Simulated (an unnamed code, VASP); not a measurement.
# AlN in two plane-wave programs, part 2 of 2

Aim: how closely do two programs agree when they are given the same cell, functional and k mesh? The structure shown is the end of the unnamed-code relaxation below.

VASP 6.6.1 and the unnamed code.

So far. Step 3 (VASP: single point, PBEsol, pair 1): The run ends at a pressure of -4.11 GPa, with forces up to 0.0030 eV/Å.

## Step 6: VASP: single point, PBEsol, pair 2

Level of this step: PBEsol; plane waves and PAW (Al, N) (VASP).

The same cell, functional, mesh and smearing now go to VASP, with its own data sets.

File INCAR:

```
SYSTEM = AlN
PREC = Accurate
ENCUT = 600
EDIFF = 1E-06
NELM = 120
ISMEAR = -1
SIGMA = 0.02
LREAL = .FALSE.
ALGO = Normal
GGA = PS
NBANDS = 14
LORBIT = 11
LWAVE = .FALSE.
LCHARG = .FALSE.
ISIF = 2
LASPH = .TRUE.
GGA_COMPAT = .FALSE.
EFERMI = MIDGAP
KPAR = 2
```

File POSCAR:

```
AlN
1.0
    3.0907354067      0.0000000000      0.0000000000
   -1.5453677034      2.6766553786      0.0000000000
    0.0000000000      0.0000000000      4.9380563728
Al N
2 2
Direct
    0.3333333333      0.6666666667      0.0012138554
    0.6666666667      0.3333333333      0.5012138554
    0.6666666667      0.3333333333      0.1187241346
    0.3333333333      0.6666666667      0.6187241346
```

File KPOINTS:

```
Automatic mesh
0
Gamma
10 10 6
0 0 0
```

Potentials, in the order of the species: Al and N (PBE family, release 64).

Launch:

```sh
mpirun -np 2 vasp_std
```

Numbers of over 12 decimals in the logs are rounded to 6 here.

The log of the run:

```text
[banner, memory and clock lines left out]
running    2 mpi-ranks, on    1 nodes
[...]
[... a notice as in an earlier step ...]

 LDA part: xc-table for (Slater+PW92), standard interpolation
 POSCAR, INCAR and KPOINTS ok, starting setup
[...]
entering main loop
       N       E                     dE             d eps       ncg     rms          rms(c)
DAV:   1     0.528983025102E+02    0.52898E+02   -0.81584E+03  1568   0.115E+03
DAV:   2    -0.314752048538E+02   -0.84374E+02   -0.77373E+02  2174   0.230E+02
DAV:   3    -0.358112555600E+02   -0.43361E+01   -0.43194E+01  2114   0.556E+01
DAV:   4    -0.358417174467E+02   -0.30462E-01   -0.30457E-01  1784   0.509E+00
[...]
DAV:  10    -0.312999765468E+02   -0.36924E-03   -0.16380E-03  1808   0.301E-01    0.161E-01
DAV:  11    -0.312998825121E+02    0.94035E-04   -0.18517E-04  2090   0.110E-01    0.332E-02
DAV:  12    -0.312998815570E+02    0.95503E-06   -0.69993E-06  1928   0.240E-02
   1 F= -.31299882E+02 E0= -.31299882E+02  d E =0.000000E+00
```

Hardware: 2 MPI ranks of Intel Xeon Platinum 8488C (Sapphire Rapids), shared host.

OUTCAR, selected parts (step 6):

```text
  Total        1.2443351      1.2443351      1.2432123     -0.0000000      0.0000000      0.0000000
  in kB       48.8019963     48.8019963     48.7579632     -0.0000000      0.0000000      0.0000000
  external PRESSURE =      48.7873186 kB  Pullay stress =       0.0000000 kB

 POSITION                                       TOTAL-FORCE (eV/Angst)
 -----------------------------------------------------------------------------------
     -0.00000      1.78444      0.00599         0.000000     -0.000000      0.000745
      1.54537      0.89222      2.47502         0.000000      0.000000      0.000745
      1.54537      0.89222      0.58627         0.000000     -0.000000     -0.000745
     -0.00000      1.78444      3.05529        -0.000000      0.000000     -0.000745
 -----------------------------------------------------------------------------------
    total drift:                               -0.000000      0.000000      0.000674

  FREE ENERGIE OF THE ION-ELECTRON SYSTEM (eV)
  ---------------------------------------------------
  free  energy   TOTEN  =       -31.2998815570 eV

  energy  without entropy=      -31.2998815570  energy(sigma->0) =      -31.29988156

[... 1 part as in an earlier step ...]

[... 2 further parts left out ...]
[key lines of the parts left out:]
E-fermi :   8.4537
```

The run ends at a pressure of 4.88 GPa, with forces up to 7.5e-4 eV/Å.

## Step 7: Side by side

Compared:

| quantity | unnamed code | VASP | difference |
| --- | --- | --- | --- |
| pressure (GPa) | 5.00 | 4.88 | +0.12 |
| gap on the k mesh (eV) | 4.293 | 4.310 | -0.017 |

A gap on the mesh is an upper bound, since the band edges may lie between its points.

## Step 8: unnamed code: relaxation, PBEsol

This run makes the geometry at which the two programs are then compared. The cell compared in this pair holds 39.17 Å³, against 40.85 Å³ for the pair before.

The structure compared here is the end of the unnamed-code relaxation.

File input.yaml:

```yaml
crystal:
  lattice:
    - [3.1134779656, 0.0, 0.0]
    - [-1.5567389828, 2.6963510124, 0.0]
    - [0.0, 0.0, 4.9833627203]
  atoms:
    - { symbol: Al, position: [0.3333333333, 0.6666666667, 0.0009581895] }
    - { symbol: Al, position: [0.6666666667, 0.3333333333, 0.5009581895] }
    - { symbol: "N", position: [0.6666666667, 0.3333333333, 0.1189798005] }
    - { symbol: "N", position: [0.3333333333, 0.6666666667, 0.6189798005] }
kpoints:
  mp_grid: { grid: [10, 10, 6] }
scf:
  occupations: { method: fermi_dirac, width: 0.02 }
hamiltonian:
  xc: pbesol
  pseudopotentials: { kind: paw, paw: { folder: soft_1 }, xc_functional: pbe }
basis:
  ecutwfc: 600
output:
  forces: true
  stress: true
relax:
  f_tol: 0.005
  max_steps: 70
  cell: { stress_tol: 0.02, p_target: 15 }
```

Launch:

```sh
dft run input.yaml --threads 4 --pin off --max-ram 10240MiB --backend cpu --events-out ev --progress --plain --runs-dir out
```

The log of the run:

```text
[...]
Crystal: 4 atoms, lattice volume = 41.835 Å³
Basis set: ecut = 600 eV, 1387 PW (Γ), exchange–correlation on 50×50×80 points (8 copies of the dense FFT grid, shifted against one another)
Bands: 12, of which v1, the nominal top of the filled ones, is band 8 counted from 1 (7 counted from 0)
Symmetry: 12 space group operations
[...]
k-points: 56 of 600 (time reversal used)
[...]
--- Relaxed structure (6 steps of the walk, 6 accepted, 1 SCFs on fresh bases) ---
[...]
cell:  # Å, volume = 39.1654 Å³
    - [3.051532, 0.0, 0]
    - [-1.525766, 2.642704, 0]
    - [0, 0, 4.856649]
  atoms:
    - { symbol: Al, position: [0.333333, 0.666667, 0.0017885] }
    - { symbol: Al, position: [0.666667, 0.333333, 0.501789] }
    - { symbol: N, position: [0.666667, 0.333333, 0.118149] }
    - { symbol: N, position: [0.333333, 0.666667, 0.618149] }
[key lines of the parts left out:]
SCF converged after 9 iterations
Free energy (F): -1811.812458 eV
Fermi energy:    10.126158 eV
P = ⅓ Tr σ = 14.9990 GPa (149.990 kbar)
```

Together with a second run for the bands (not shown), it took 9.6 s on 4 threads of Arm Neoverse V1, shared host.

## Step 9: VASP: single point, PBEsol, pair 3

The same cell, functional, mesh and smearing now go to VASP, with its own data sets.

INCAR is that of step 6.

File POSCAR:

```
AlN
1.0
    3.0515317212      0.0000000000      0.0000000000
   -1.5257658606      2.6427039910      0.0000000000
    0.0000000000      0.0000000000      4.8566485878
Al N
2 2
Direct
    0.3333333333      0.6666666667      0.0017885029
    0.6666666667      0.3333333333      0.5017885029
    0.6666666667      0.3333333333      0.1181494871
    0.3333333333      0.6666666667      0.6181494871
```

KPOINTS is that of step 6.

Launch:

```sh
mpirun -np 2 vasp_std
```

The log of the run:

```text
[... set-up lines as in an earlier step ...]
 entering main loop
       N       E                     dE             d eps       ncg     rms          rms(c)
DAV:   1     0.540834308912E+02    0.54083E+02   -0.82925E+03  1568   0.116E+03
DAV:   2    -0.314148602971E+02   -0.85498E+02   -0.77898E+02  2152   0.234E+02
DAV:   3    -0.358858021586E+02   -0.44709E+01   -0.44500E+01  2120   0.563E+01
DAV:   4    -0.359164224957E+02   -0.30620E-01   -0.30616E-01  1796   0.517E+00
[...]
DAV:  10    -0.311944817904E+02   -0.36899E-03   -0.17347E-03  1808   0.302E-01    0.159E-01
DAV:  11    -0.311943848988E+02    0.96892E-04   -0.19685E-04  2084   0.115E-01    0.306E-02
DAV:  12    -0.311943840164E+02    0.88249E-06   -0.73350E-06  1934   0.239E-02
   1 F= -.31194384E+02 E0= -.31194384E+02  d E =0.000000E+00
```

Parts of OUTCAR (step 9):

```text
  Total        3.6589447      3.6589447      3.6557190      0.0000000      0.0000000      0.0000000
  in kB      149.6798505    149.6798505    149.5478941      0.0000000      0.0000000      0.0000000
  external PRESSURE =     149.6358651 kB  Pullay stress =       0.0000000 kB

 POSITION                                       TOTAL-FORCE (eV/Angst)
 -----------------------------------------------------------------------------------
     -0.00000      1.76180      0.00869        -0.000000      0.000000      0.000733
      1.52577      0.88090      2.43701         0.000000      0.000000      0.000733
      1.52577      0.88090      0.57381        -0.000000      0.000000     -0.000733
     -0.00000      1.76180      3.00213         0.000000      0.000000     -0.000733
 -----------------------------------------------------------------------------------
    total drift:                               -0.000000     -0.000000     -0.000141

  FREE ENERGIE OF THE ION-ELECTRON SYSTEM (eV)
  ---------------------------------------------------
  free  energy   TOTEN  =       -31.1943840164 eV

  energy  without entropy=      -31.1943840164  energy(sigma->0) =      -31.19438402

[... 1 part as in an earlier step ...]

[... 2 further parts left out ...]
[key lines of the parts left out:]
E-fermi :   9.0825
```

The run ends at a pressure of 14.96 GPa, with forces up to 7.3e-4 eV/Å.

## Step 10: Differences

The two programs side by side:

| quantity | unnamed code | VASP | difference |
| --- | --- | --- | --- |
| pressure (GPa) | 15.00 | 14.96 | +0.04 |
| gap on the k mesh (eV) | 4.640 | 4.660 | -0.019 |

A gap on the mesh is an upper bound, since the band edges may lie between its points.

## Step 11: Outcome

```
difference in gap on the k mesh (single point, PBEsol, pair 1) : -0.015 eV
difference in gap on the k mesh (single point, PBEsol, pair 2) : -0.017 eV
difference in gap on the k mesh (single point, PBEsol, pair 3) : -0.019 eV
```

What this shows: The difference in gap on the k mesh is -0.019 eV (single point, PBEsol, pair 3), within the 0.08 eV picked in this series as the mark of a large difference. 3 further pairs of this series are not shown here. Such differences can come from data sets, numerical settings and the points named under the comparisons, not from the functional's error against experiment.

[Lines on the potential files, build, host, timing and source positions are cut from VASP's logs without a mark.]

[Logs are printed without paths, hosts, clocks, repeated set-up lines and the standing remarks that a program may print on its own settings, such as how far it seeks lower states.]

[Hosts, paths, dates, database ids (printed as entryN), source tags and the programs' standing remarks are cut or masked in the printed files.]

[VASP runs that did not converge can be left out without a line of their own.]
